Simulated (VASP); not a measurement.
Calculation: PBE GGA, VASP's PBE PAW potentials (set 64) (plane waves; VASP 6.6.1).

VASP ran on this input.

**POSCAR**
```
CdS(110) slab
1.0
  7.2835432441   0.0000000000   0.0000000000
  0.0000000000   6.8297415977   0.0000000000
  0.0000000000   0.0000000000  29.9541174238
Cd S
14 14
Cartesian
  0.9028145098   0.1230468757   9.0279569694
  6.3807287343   3.5379176746   9.0279569694
  4.9485380580   6.7686725036  10.6541997386
  2.3350051861   3.3538017048  10.6541997386
  1.2209491045   6.8255293266  12.8584528207
  6.0625941396   3.4106585277  12.8584528207
  4.8522910517   0.0017671629  14.9770587119
  2.4312521924   3.4166379617  14.9770587119
  1.2209491045   6.8255293266  17.0956646031
  6.0625941396   3.4106585277  17.0956646031
  4.9485380580   6.7686725036  19.2999176852
  2.3350051861   3.3538017048  19.2999176852
  0.9028145098   0.1230468757  20.9261604544
  6.3807287343   3.5379176746  20.9261604544
  1.2504719004   2.5590171589   8.4834553302
  6.0330713437   5.9738879578   8.4834553302
  4.8145662453   2.5332115984  10.7240482294
  2.4689769988   5.9480823972  10.7240482294
  1.2114170586   2.5729742584  12.8758542309
  6.0721261855   5.9878450572  12.8758542309
  4.8520383957   2.5759838612  14.9770587119
  2.4315048484   5.9908546600  14.9770587119
  1.2114170586   2.5729742584  17.0782631929
  6.0721261855   5.9878450572  17.0782631929
  4.8145662453   2.5332115984  19.2300691944
  2.4689769988   5.9480823972  19.2300691944
  1.2504719004   2.5590171589  21.4706620936
  6.0330713437   5.9738879578  21.4706620936
```

KPOINTS:
```
Regular mesh
0
Gamma
 3 3 1
0 0 0
```

### INCAR
```
ALGO=Normal
DIPOL=0.5 0.5 0.5
EDIFF=1E-5
EDIFFG=-0.03
ENCUT=400
GGA=PE
IBRION=2
IDIPOL=3
ISIF=2
ISMEAR=0
LASPH=.True.
LCHARG=.False.
LDIPOL=.True.
LMAXMIX=4
LREAL=Auto
LWAVE=.True.
NELM=100
NELMIN=4
NSW=120
PREC=Normal
SIGMA=0.05
SYSTEM=CdS(110) slab
```

POTCAR, in this order: Cd S (PBE.64 set). Program: vasp_std.

Output of the run:

### OSZICAR
```
...
DAV:   6    -0.840402688991E+02   -0.18169E-04   -0.65270E-05  1088   0.212E-02    0.487E-02
DAV:   7    -0.840402842708E+02   -0.15372E-04   -0.11747E-05   824   0.845E-03    0.231E-02
DAV:   8    -0.840403157926E+02   -0.31522E-04   -0.21249E-05   969   0.101E-02    0.494E-03
DAV:   9    -0.840403316429E+02   -0.15850E-04   -0.32469E-06   888   0.511E-03    0.592E-03
DAV:  10    -0.840403458717E+02   -0.14229E-04   -0.10316E-06   856   0.269E-03    0.354E-03
DAV:  11    -0.840403689519E+02   -0.23080E-04   -0.16617E-06   872   0.197E-03    0.148E-03
DAV:  12    -0.840403817076E+02   -0.12756E-04   -0.86785E-07   896   0.118E-03    0.147E-03
DAV:  13    -0.840403937690E+02   -0.12061E-04   -0.73632E-07   880   0.107E-03    0.679E-04
DAV:  14    -0.840404020161E+02   -0.82471E-05   -0.77567E-07   896   0.908E-04
   9 F= -.84040402E+02 E0= -.84040402E+02  d E =-.292962E-01
       N       E                     dE             d eps       ncg     rms          rms(c)
DAV:   1    -0.840330239655E+02    0.73698E-02   -0.17473E+01  1208   0.101E+01    0.558E-01
DAV:   2    -0.840436649843E+02   -0.10641E-01   -0.12054E-01  1360   0.935E-01    0.254E-01
DAV:   3    -0.840434330949E+02    0.23189E-03   -0.15823E-03  1400   0.122E-01    0.192E-01
DAV:   4    -0.840432739768E+02    0.15912E-03   -0.53978E-04  1360   0.571E-02    0.839E-02
DAV:   5    -0.840432762953E+02   -0.23185E-05   -0.14739E-04  1385   0.284E-02    0.260E-02
DAV:   6    -0.840432761008E+02    0.19454E-06   -0.62871E-06   808   0.629E-03
  10 F= -.84043276E+02 E0= -.84043276E+02  d E =-.321703E-01
       N       E                     dE             d eps       ncg     rms          rms(c)
DAV:   1    -0.840404993483E+02    0.27769E-02   -0.14431E+01  1208   0.928E+00    0.895E-01
DAV:   2    -0.840524726555E+02   -0.11973E-01   -0.13603E-01  1336   0.973E-01    0.337E-01
DAV:   3    -0.840522079872E+02    0.26467E-03   -0.20047E-03  1368   0.138E-01    0.240E-01
DAV:   4    -0.840520225634E+02    0.18542E-03   -0.83575E-04  1384   0.949E-02    0.950E-02
DAV:   5    -0.840520587852E+02   -0.36222E-04   -0.28563E-04  1392   0.450E-02    0.407E-02
DAV:   6    -0.840520549245E+02    0.38607E-05   -0.14030E-05   880   0.103E-02
  11 F= -.84052055E+02 E0= -.84052055E+02  d E =-.877882E-02
       N       E                     dE             d eps       ncg     rms          rms(c)
DAV:   1    -0.840499618951E+02    0.20969E-02   -0.41704E+00  1208   0.499E+00    0.489E-01
DAV:   2    -0.840534542833E+02   -0.34924E-02   -0.39652E-02  1336   0.523E-01    0.183E-01
DAV:   3    -0.840533752799E+02    0.79003E-04   -0.58364E-04  1368   0.743E-02    0.130E-01
DAV:   4    -0.840533205096E+02    0.54770E-04   -0.25397E-04  1352   0.526E-02    0.506E-02
DAV:   5    -0.840533310361E+02   -0.10526E-04   -0.85194E-05  1305   0.250E-02    0.227E-02
DAV:   6    -0.840533299346E+02    0.11015E-05   -0.40162E-06   728   0.559E-03
  12 F= -.84053330E+02 E0= -.84053330E+02  d E =-.100538E-01
       N       E                     dE             d eps       ncg     rms          rms(c)
DAV:   1    -0.840522865842E+02    0.10445E-02   -0.44818E+00  1208   0.528E+00    0.507E-01
DAV:   2    -0.840564513978E+02   -0.41648E-02   -0.47261E-02  1360   0.564E-01    0.204E-01
DAV:   3    -0.840563262416E+02    0.12516E-03   -0.74414E-04  1368   0.795E-02    0.150E-01
DAV:   4    -0.840562487986E+02    0.77443E-04   -0.20618E-04  1400   0.408E-02    0.795E-02
DAV:   5    -0.840562467147E+02    0.20838E-05   -0.85591E-05  1393   0.272E-02
  13 F= -.84056247E+02 E0= -.84056247E+02  d E =-.291678E-02
       N       E                     dE             d eps       ncg     rms          rms(c)
DAV:   1    -0.840520352526E+02    0.42135E-02   -0.57414E+00  1208   0.598E+00    0.584E-01
DAV:   2    -0.840573310092E+02   -0.52958E-02   -0.60629E-02  1360   0.638E-01    0.222E-01
DAV:   3    -0.840571798168E+02    0.15119E-03   -0.97689E-04  1368   0.909E-02    0.162E-01
DAV:   4    -0.840570899289E+02    0.89888E-04   -0.23625E-04  1408   0.443E-02    0.867E-02
DAV:   5    -0.840570863725E+02    0.35564E-05   -0.10112E-04  1408   0.308E-02    0.230E-02
DAV:   6    -0.840570911845E+02   -0.48121E-05   -0.25296E-05   960   0.135E-02
  14 F= -.84057091E+02 E0= -.84057091E+02  d E =-.376125E-02
       N       E                     dE             d eps       ncg     rms          rms(c)
DAV:   1    -0.840564153895E+02    0.67098E-03   -0.30122E+00  1208   0.432E+00    0.432E-01
DAV:   2    -0.840594890017E+02   -0.30736E-02   -0.34443E-02  1345   0.472E-01    0.170E-01
DAV:   3    -0.840593946055E+02    0.94396E-04   -0.45238E-04  1368   0.632E-02    0.126E-01
DAV:   4    -0.840593407018E+02    0.53904E-04   -0.29734E-04  1337   0.396E-02    0.541E-02
DAV:   5    -0.840593480985E+02   -0.73967E-05   -0.62345E-05  1080   0.229E-02
  15 F= -.84059348E+02 E0= -.84059348E+02  d E =-.225691E-02
       N       E                     dE             d eps       ncg     rms          rms(c)
DAV:   1    -0.840524410715E+02    0.68996E-02   -0.93256E+00  1208   0.761E+00    0.757E-01
DAV:   2    -0.840619119058E+02   -0.94708E-02   -0.10630E-01  1345   0.832E-01    0.297E-01
DAV:   3    -0.840616218249E+02    0.29008E-03   -0.13951E-03  1360   0.111E-01    0.221E-01
DAV:   4    -0.840614497345E+02    0.17209E-03   -0.89392E-04  1329   0.688E-02    0.953E-02
DAV:   5    -0.840614713126E+02   -0.21578E-04   -0.19140E-04  1241   0.395E-02    0.252E-02
DAV:   6    -0.840614747555E+02   -0.34429E-05   -0.11833E-05   808   0.993E-03
  16 F= -.84061475E+02 E0= -.84061475E+02  d E =-.438357E-02
       N       E                     dE             d eps       ncg     rms          rms(c)
DAV:   1    -0.840234339184E+02    0.38037E-01   -0.37336E+01  1208   0.152E+01    0.152E+00
DAV:   2    -0.840617069044E+02   -0.38273E-01   -0.42705E-01  1352   0.168E+00    0.615E-01
DAV:   3    -0.840605040300E+02    0.12029E-02   -0.55731E-03  1376   0.226E-01    0.457E-01
DAV:   4    -0.840597612236E+02    0.74281E-03   -0.34826E-03  1345   0.136E-01    0.205E-01
DAV:   5    -0.840598472896E+02   -0.86066E-04   -0.77476E-04  1328   0.789E-02    0.502E-02
DAV:   6    -0.840598606308E+02   -0.13341E-04   -0.51255E-05  1080   0.186E-02    0.416E-02
DAV:   7    -0.840598453250E+02    0.15306E-04   -0.64741E-05   995   0.223E-02    0.154E-02
DAV:   8    -0.840598483477E+02   -0.30227E-05   -0.16165E-05   824   0.939E-03
  17 F= -.84059848E+02 E0= -.84059848E+02  d E =-.275716E-02
       N       E                     dE             d eps       ncg     rms          rms(c)
DAV:   1    -0.840426775660E+02    0.17168E-01   -0.19796E+01  1208   0.111E+01    0.110E+00
DAV:   2    -0.840628763377E+02   -0.20199E-01   -0.22541E-01  1345   0.122E+00    0.450E-01
DAV:   3    -0.840622415431E+02    0.63479E-03   -0.29477E-03  1360   0.164E-01    0.334E-01
DAV:   4    -0.840618473751E+02    0.39417E-03   -0.18628E-03  1336   0.100E-01    0.149E-01
DAV:   5    -0.840618932270E+02   -0.45852E-04   -0.41666E-04  1329   0.573E-02    0.383E-02
DAV:   6    -0.840619001288E+02   -0.69018E-05   -0.28895E-05  1024   0.140E-02
  18 F= -.84061900E+02 E0= -.84061900E+02  d E =-.480894E-02
       N       E                     dE             d eps       ncg     rms          rms(c)
DAV:   1    -0.840612750769E+02    0.61815E-03   -0.23519E+00  1208   0.383E+00    0.467E-01
DAV:   2    -0.840642352334E+02   -0.29602E-02   -0.33445E-02  1328   0.459E-01    0.182E-01
DAV:   3    -0.840641351118E+02    0.10012E-03   -0.53725E-04  1384   0.734E-02    0.138E-01
DAV:   4    -0.840640703797E+02    0.64732E-04   -0.24499E-04  1176   0.645E-02    0.639E-02
DAV:   5    -0.840640816849E+02   -0.11305E-04   -0.11155E-04  1361   0.297E-02    0.144E-02
DAV:   6    -0.840640808416E+02    0.84334E-06   -0.31396E-06   768   0.576E-03
  19 F= -.84064081E+02 E0= -.84064081E+02  d E =-.218071E-02
```

OUTCAR:
```
------------------------ aborting loop because EDIFF is reached ----------------------------------------
  FORCE on cell =-STRESS in cart. coord.  units (eV):
  Direction    XX          YY          ZZ          XY          YZ          ZX
  --------------------------------------------------------------------------------------
  Total       -2.7474448     -1.9169348     -2.1906109      0.0000000      0.0000000      0.0000000
  in kB       -2.9541739     -2.0611728     -2.3554415      0.0000000      0.0000000      0.0000000
  external PRESSURE =      -2.4569294 kB  Pullay stress =       0.0000000 kB
  volume of cell :     1490.06
      direct lattice vectors                 reciprocal lattice vectors
     7.283543244  0.000000000  0.000000000     0.137295814  0.000000000  0.000000000
     0.000000000  6.829741598  0.000000000     0.000000000  0.146418424  0.000000000
     0.000000000  0.000000000 29.954117424     0.000000000  0.000000000  0.033384392
 POSITION                                       TOTAL-FORCE (eV/Angst)
 -----------------------------------------------------------------------------------
      0.83309      0.22168      9.11455        -0.013394      0.000785      0.002573
      6.45046      3.63655      9.11455         0.013394      0.000785      0.002573
      4.84422      6.75794     10.67302        -0.005960      0.015255      0.017079
      2.43933      3.34307     10.67302         0.005960      0.015255      0.017079
      1.21046      6.79560     12.90347        -0.009818      0.007421     -0.010053
      6.07308      3.38073     12.90347         0.009818      0.007421     -0.010053
      4.87551      6.79315     14.97706        -0.008606     -0.023612      0.000000
      2.40804      3.37828     14.97706         0.008606     -0.023612      0.000000
      1.21046      6.79560     17.05065        -0.009818      0.007421      0.010053
      6.07308      3.38073     17.05065         0.009818      0.007421      0.010053
      4.84422      6.75794     19.28110        -0.005960      0.015255     -0.017079
      2.43933      3.34307     19.28110         0.005960      0.015255     -0.017079
      0.83309      0.22168     20.83956        -0.013394      0.000785     -0.002573
      6.45046      3.63655     20.83956         0.013394      0.000785     -0.002573
      1.32603      2.57239      8.52046         0.004802      0.000715      0.016806
      5.95751      5.98726      8.52046        -0.004802      0.000715      0.016806
      4.88239      2.52643     10.77639        -0.001387     -0.005764     -0.008369
      2.40115      5.94130     10.77639         0.001387     -0.005764     -0.008369
      1.23209      2.54824     12.84905        -0.015887     -0.009374     -0.017308
      6.05146      5.96311     12.84905         0.015887     -0.009374     -0.017308
      4.84182      2.53470     14.97706         0.016417      0.005536      0.000000
      2.44173      5.94957     14.97706        -0.016417      0.005536      0.000000
      1.23209      2.54824     17.10507        -0.015887     -0.009374      0.017308
      6.05146      5.96311     17.10507         0.015887     -0.009374      0.017308
      4.88239      2.52643     19.17773        -0.001387     -0.005764      0.008369
      2.40115      5.94130     19.17773         0.001387     -0.005764      0.008369
      1.32603      2.57239     21.43365         0.004802      0.000715     -0.016806
      5.95751      5.98726     21.43365        -0.004802      0.000715     -0.016806
 -----------------------------------------------------------------------------------
    total drift:                                0.000000      0.019180      0.000042
  FREE ENERGIE OF THE ION-ELECTRON SYSTEM (eV)
  ---------------------------------------------------
  free  energy   TOTEN  =       -84.0640808416 eV

  energy  without entropy=      -84.0640808416  energy(sigma->0) =      -84.06408084

 reached required accuracy - stopping structural energy minimisation
```
(Selected blocks of OUTCAR.)

CONTCAR:
```
CdS(110) slab
   1.00000000000000
     7.2835432440999996    0.0000000000000000    0.0000000000000000
     0.0000000000000000    6.8297415977000000    0.0000000000000000
     0.0000000000000000    0.0000000000000000   29.9541174237999996
  Cd              S
    14    14
Direct
     0.1143791279468673    0.0324579300704249    0.3042838664835329
     0.8856208720531326    0.5324579300704250    0.3042838664835329
     0.6650906676160169    0.9894874498195473    0.3563123168188044
     0.3349093323839832    0.4894874498195473    0.3563123168188044
     0.1661914210024546    0.9950006732285502    0.4307744643710368
     0.8338085789975455    0.4950006732285501    0.4307744643710368
     0.6693866809926280    0.9946420130392463    0.5000000000000000
     0.3306133190073723    0.4946420130392460    0.5000000000000000
     0.1661914210024546    0.9950006732285502    0.5692255356289629
     0.8338085789975455    0.4950006732285501    0.5692255356289629
     0.6650906676160169    0.9894874498195473    0.6436876831811955
     0.3349093323839832    0.4894874498195473    0.6436876831811955
     0.1143791279468673    0.0324579300704249    0.6957161335164672
     0.8856208720531326    0.5324579300704250    0.6957161335164672
     0.1820588769056693    0.3766450883028602    0.2844505146556121
     0.8179411230943306    0.8766450883028600    0.2844505146556121
     0.6703321769569358    0.3699160375308185    0.3597632541322285
     0.3296678230430644    0.8699160375308186    0.3597632541322285
     0.1691602133567047    0.3731086013973943    0.4289576577220062
     0.8308397866432952    0.8731086013973943    0.4289576577220062
     0.6647612082740403    0.3711264262615590    0.5000000000000000
     0.3352387917259597    0.8711264262615590    0.5000000000000000
     0.1691602133567047    0.3731086013973943    0.5710423422779939
     0.8308397866432952    0.8731086013973943    0.5710423422779939
     0.6703321769569358    0.3699160375308185    0.6402367458677714
     0.3296678230430644    0.8699160375308186    0.6402367458677714
     0.1820588769056693    0.3766450883028602    0.7155494853443878
     0.8179411230943306    0.8766450883028600    0.7155494853443878
```

The cell is a thin slab with vacuum, built from CdS (wurtzite): (110) face.
